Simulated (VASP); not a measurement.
Level of theory: PBEsol GGA, VASP's PBE PAW potentials (set 64) (plane waves; VASP 6.6.1).

VASP input:

**KPOINTS**
```
K-points
0
Gamma
8 8 4
```

### POSCAR
```
HfS2
1.0
  1.8150000000  -3.1436720000   0.0000000000
  1.8150000000   3.1436720000   0.0000000000
  0.0000000000   0.0000000000   5.8500000000
Hf S
1 2
Cart
  0.0000000000   0.0000000000   0.0000000000
  1.8150000000   1.0478927624   1.4625000000
  1.8150000000  -1.0478927624   4.3875000000
```

**INCAR**
```
! general
SYSTEM   =  HfS2
PREC     =  Accurate
ENCUT    =  400
LREAL    =  .FALSE.
LASPH    =  .TRUE.

! electronic loop
EDIFF    =  1E-6
NELM     =  100
ALGO     =  Normal
LMAXMIX  =  6

! smearing
ISMEAR   =  0
SIGMA    =  0.05

! functional
GGA      =  PS

! ions
IBRION   =  2
NSW      =  60
ISIF     =  3
EDIFFG   =  -0.01

! output
LWAVE    =  .FALSE.
LCHARG   =  .FALSE.
```

POTCAR, in this order: Hf_pv S (PBE.64 set). Program: vasp_std.

What VASP printed:

### OUTCAR
```
 ion  position               nearest neighbor table
   1  0.000  0.000  0.000-   2 2.56   3 2.56   3 2.56   2 2.56   3 2.56   2 2.56
   2  0.333  0.667  0.250-   1 2.56   1 2.56   1 2.56
   3  0.667  0.333  0.750-   1 2.56   1 2.56   1 2.56
  LATTYP: Found a hexagonal cell.
 ALAT       =     3.6299998132
 C/A-ratio  =     1.6115703309
 Subroutine PRICEL returns:
 Original cell was already a primitive cell.
 Subroutine GETGRP returns: Found 12 space group operations
The static configuration has the point symmetry D_3d.
The dynamic configuration has the point symmetry D_3d.
 Subroutine INISYM returns: Found 12 space group operations
 Subroutine IBZKPT returns following result:
 Found     35 irreducible k-points:

 Following reciprocal coordinates:
            Coordinates               Weight
  0.000000  0.000000  0.000000      1.000000
  0.125000  0.000000  0.000000      6.000000
  0.250000  0.000000  0.000000      6.000000
  0.375000  0.000000  0.000000      6.000000
  0.500000  0.000000  0.000000      3.000000
  0.125000  0.125000  0.000000      6.000000
  0.250000  0.125000  0.000000     12.000000
...
```

File OSZICAR:
```
...
   4 F= -.24060953E+02 E0= -.24060953E+02  d E =-.231399E-01
       N       E                     dE             d eps       ncg     rms          rms(c)
DAV:   1    -0.240625314254E+02   -0.15781E-02   -0.55236E-02  1064   0.166E+00    0.217E-01
DAV:   2    -0.240616659197E+02    0.86551E-03   -0.30590E-03  1358   0.361E-01    0.109E-01
DAV:   3    -0.240615488832E+02    0.11704E-03   -0.29627E-04  1333   0.103E-01    0.571E-02
DAV:   4    -0.240615176157E+02    0.31267E-04   -0.43439E-05  1400   0.403E-02    0.326E-02
DAV:   5    -0.240615087723E+02    0.88434E-05   -0.18102E-05  1365   0.268E-02    0.121E-02
DAV:   6    -0.240615087337E+02    0.38603E-07   -0.13082E-06   763   0.841E-03
   5 F= -.24061509E+02 E0= -.24061509E+02  d E =-.555751E-03
       N       E                     dE             d eps       ncg     rms          rms(c)
DAV:   1    -0.240633429253E+02   -0.18342E-02   -0.85661E-02  1050   0.206E+00    0.269E-01
DAV:   2    -0.240619912325E+02    0.13517E-02   -0.47832E-03  1365   0.452E-01    0.135E-01
DAV:   3    -0.240618107993E+02    0.18043E-03   -0.45910E-04  1340   0.129E-01    0.718E-02
DAV:   4    -0.240617621792E+02    0.48620E-04   -0.67266E-05  1386   0.504E-02    0.407E-02
DAV:   5    -0.240617485308E+02    0.13648E-04   -0.28598E-05  1358   0.337E-02    0.150E-02
DAV:   6    -0.240617486086E+02   -0.77837E-07   -0.22368E-06  1065   0.106E-02
   6 F= -.24061749E+02 E0= -.24061749E+02  d E =-.795626E-03
       N       E                     dE             d eps       ncg     rms          rms(c)
DAV:   1    -0.240625316802E+02   -0.78315E-03   -0.32440E-02  1071   0.117E+00    0.245E-01
DAV:   2    -0.240621484017E+02    0.38328E-03   -0.16771E-03  1078   0.310E-01    0.106E-01
DAV:   3    -0.240620309135E+02    0.11749E-03   -0.16979E-04  1246   0.890E-02    0.471E-02
DAV:   4    -0.240619916368E+02    0.39277E-04   -0.96088E-05  1302   0.651E-02    0.326E-02
DAV:   5    -0.240619895649E+02    0.20719E-05   -0.39866E-06  1470   0.153E-02    0.237E-02
DAV:   6    -0.240619884230E+02    0.11419E-05   -0.89988E-07   644   0.659E-03    0.224E-03
DAV:   7    -0.240619883902E+02    0.32743E-07   -0.12135E-07   574   0.273E-03
   7 F= -.24061988E+02 E0= -.24061988E+02  d E =-.239782E-03
       N       E                     dE             d eps       ncg     rms          rms(c)
DAV:   1    -0.240662140736E+02   -0.42257E-02   -0.23684E-01  1050   0.316E+00    0.667E-01
DAV:   2    -0.240634418804E+02    0.27722E-02   -0.12281E-02  1064   0.840E-01    0.291E-01
DAV:   3    -0.240625842003E+02    0.85768E-03   -0.12007E-03  1232   0.237E-01    0.131E-01
DAV:   4    -0.240622881495E+02    0.29605E-03   -0.73047E-04  1302   0.179E-01    0.858E-02
DAV:   5    -0.240622779416E+02    0.10208E-04   -0.30362E-05  1565   0.421E-02    0.633E-02
DAV:   6    -0.240622746967E+02    0.32449E-05   -0.72988E-06  1309   0.175E-02    0.841E-03
DAV:   7    -0.240622744023E+02    0.29444E-06   -0.63812E-07   665   0.587E-03
   8 F= -.24062274E+02 E0= -.24062274E+02  d E =-.525794E-03
       N       E                     dE             d eps       ncg     rms          rms(c)
DAV:   1    -0.240623596943E+02   -0.84998E-04   -0.22530E-03  1064   0.278E-01    0.335E-02
DAV:   2    -0.240623532671E+02    0.64272E-05   -0.11118E-04  1113   0.730E-02    0.334E-02
DAV:   3    -0.240623511068E+02    0.21604E-05   -0.47667E-06  1393   0.150E-02    0.176E-02
DAV:   4    -0.240623496857E+02    0.14211E-05   -0.28026E-06  1043   0.100E-02    0.735E-03
DAV:   5    -0.240623494753E+02    0.21035E-06   -0.66877E-07   595   0.585E-03
   9 F= -.24062349E+02 E0= -.24062349E+02  d E =-.750731E-04
       N       E                     dE             d eps       ncg     rms          rms(c)
DAV:   1    -0.240626442558E+02   -0.29457E-03   -0.20404E-02  1050   0.837E-01    0.107E-01
DAV:   2    -0.240625871480E+02    0.57108E-04   -0.10151E-03  1078   0.221E-01    0.980E-02
DAV:   3    -0.240625665880E+02    0.20560E-04   -0.43943E-05  1386   0.456E-02    0.510E-02
DAV:   4    -0.240625534489E+02    0.13139E-04   -0.25978E-05  1302   0.300E-02    0.202E-02
DAV:   5    -0.240625519242E+02    0.15247E-05   -0.48555E-06  1421   0.147E-02    0.728E-03
DAV:   6    -0.240625514642E+02    0.46004E-06   -0.67242E-07   595   0.571E-03
  10 F= -.24062551E+02 E0= -.24062551E+02  d E =-.277062E-03
       N       E                     dE             d eps       ncg     rms          rms(c)
DAV:   1    -0.240632109850E+02   -0.65906E-03   -0.81528E-02  1050   0.167E+00    0.214E-01
DAV:   2    -0.240629813298E+02    0.22966E-03   -0.40609E-03  1064   0.441E-01    0.198E-01
DAV:   3    -0.240628991391E+02    0.82191E-04   -0.17454E-04  1386   0.909E-02    0.104E-01
DAV:   4    -0.240628457170E+02    0.53422E-04   -0.10483E-04  1281   0.602E-02    0.414E-02
DAV:   5    -0.240628400192E+02    0.56978E-05   -0.19837E-05  1443   0.296E-02    0.145E-02
DAV:   6    -0.240628391448E+02    0.87446E-06   -0.31704E-06  1110   0.116E-02
  11 F= -.24062839E+02 E0= -.24062839E+02  d E =-.564742E-03
       N       E                     dE             d eps       ncg     rms          rms(c)
DAV:   1    -0.240644531266E+02   -0.16131E-02   -0.32566E-01  1050   0.334E+00    0.436E-01
DAV:   2    -0.240635455742E+02    0.90755E-03   -0.16213E-02  1064   0.881E-01    0.399E-01
DAV:   3    -0.240632156946E+02    0.32988E-03   -0.69407E-04  1380   0.181E-01    0.212E-01
DAV:   4    -0.240629977601E+02    0.21793E-03   -0.42539E-04  1309   0.121E-01    0.847E-02
DAV:   5    -0.240629754369E+02    0.22323E-04   -0.82088E-05  1436   0.601E-02    0.288E-02
DAV:   6    -0.240629738819E+02    0.15550E-05   -0.13467E-05  1316   0.236E-02    0.152E-02
DAV:   7    -0.240629736544E+02    0.22748E-06   -0.21936E-06   728   0.924E-03
  12 F= -.24062974E+02 E0= -.24062974E+02  d E =-.699252E-03
       N       E                     dE             d eps       ncg     rms          rms(c)
DAV:   1    -0.240631093351E+02   -0.13545E-03   -0.24036E-02  1050   0.905E-01    0.115E-01
DAV:   2    -0.240630358865E+02    0.73449E-04   -0.11948E-03  1071   0.239E-01    0.109E-01
DAV:   3    -0.240630110372E+02    0.24849E-04   -0.53621E-05  1358   0.502E-02    0.555E-02
DAV:   4    -0.240629955185E+02    0.15519E-04   -0.29153E-05  1295   0.318E-02    0.225E-02
DAV:   5    -0.240629940975E+02    0.14209E-05   -0.58697E-06  1421   0.160E-02    0.789E-03
DAV:   6    -0.240629945919E+02   -0.49433E-06   -0.79537E-07   574   0.625E-03
  13 F= -.24062995E+02 E0= -.24062995E+02  d E =-.720190E-03
       N       E                     dE             d eps       ncg     rms          rms(c)
DAV:   1    -0.240630442293E+02   -0.50132E-04   -0.25068E-03  1050   0.322E-01    0.514E-02
DAV:   2    -0.240630178072E+02    0.26422E-04   -0.12933E-04  1092   0.849E-02    0.311E-02
DAV:   3    -0.240630110516E+02    0.67557E-05   -0.11318E-05  1279   0.219E-02    0.149E-02
DAV:   4    -0.240630081860E+02    0.28655E-05   -0.56339E-06  1309   0.150E-02    0.554E-03
DAV:   5    -0.240630077803E+02    0.40577E-06   -0.43794E-07   553   0.503E-03
  14 F= -.24063008E+02 E0= -.24063008E+02  d E =-.131884E-04
       N       E                     dE             d eps       ncg     rms          rms(c)
DAV:   1    -0.240633520131E+02   -0.34383E-03   -0.22349E-02  1050   0.960E-01    0.160E-01
DAV:   2    -0.240631180472E+02    0.23397E-03   -0.11515E-03  1078   0.254E-01    0.888E-02
DAV:   3    -0.240630571397E+02    0.60908E-04   -0.10231E-04  1278   0.656E-02    0.433E-02
DAV:   4    -0.240630327917E+02    0.24348E-04   -0.50069E-05  1330   0.445E-02    0.171E-02
DAV:   5    -0.240630306125E+02    0.21792E-05   -0.43664E-06  1420   0.147E-02    0.170E-02
DAV:   6    -0.240630297817E+02    0.83080E-06   -0.56283E-07   581   0.577E-03
  15 F= -.24063030E+02 E0= -.24063030E+02  d E =-.351898E-04
```

**OUTCAR**
```
------------------------ aborting loop because EDIFF is reached ----------------------------------------
  FORCE on cell =-STRESS in cart. coord.  units (eV):
  Direction    XX          YY          ZZ          XY          YZ          ZX
  --------------------------------------------------------------------------------------
  Total       -0.0141400     -0.0141400      0.0144024      0.0000000     -0.0000000      0.0000000
  in kB       -0.3428867     -0.3428867      0.3492500      0.0000000     -0.0000000      0.0000000
  external PRESSURE =      -0.1121745 kB  Pullay stress =       0.0000000 kB
  volume of cell :       66.07
      direct lattice vectors                 reciprocal lattice vectors
     1.794436504 -3.108054988  0.000000000     0.278639004 -0.160872315 -0.000000000
     1.794436504  3.108054988 -0.000000000     0.278639004  0.160872315  0.000000000
    -0.000000000 -0.000000000  5.923283388     0.000000000  0.000000000  0.168825284
  FREE ENERGIE OF THE ION-ELECTRON SYSTEM (eV)
  ---------------------------------------------------
  free  energy   TOTEN  =       -24.0630297817 eV

  energy  without entropy=      -24.0630297817  energy(sigma->0) =      -24.06302978

 reached required accuracy - stopping structural energy minimisation
```
(Selected blocks of OUTCAR.)

### CONTCAR
```
HfS2
   1.00000000000000
     1.7944365043151427   -3.1080549880473543    0.0000000000000000
     1.7944365043151427    3.1080549880473543   -0.0000000000000000
    -0.0000000000000001   -0.0000000000000003    5.9232833877189215
  Hf              S
     1     2
Direct
     0.0000000000000000    0.0000000000000000    0.0000000000000000
     0.3333330000000032    0.6666669999999968    0.2441744056039252
     0.6666669999999968    0.3333330000000032    0.7558255943960751
```

Without a dispersion term in the relaxation, distances and binding between the weakly bound layers, chains or molecules are unreliable, and so is what depends on them.

The compound is HfS2 in the 1T layered structure. This run relaxes it. Symmetry was kept, so distortions that lower it aren't found.
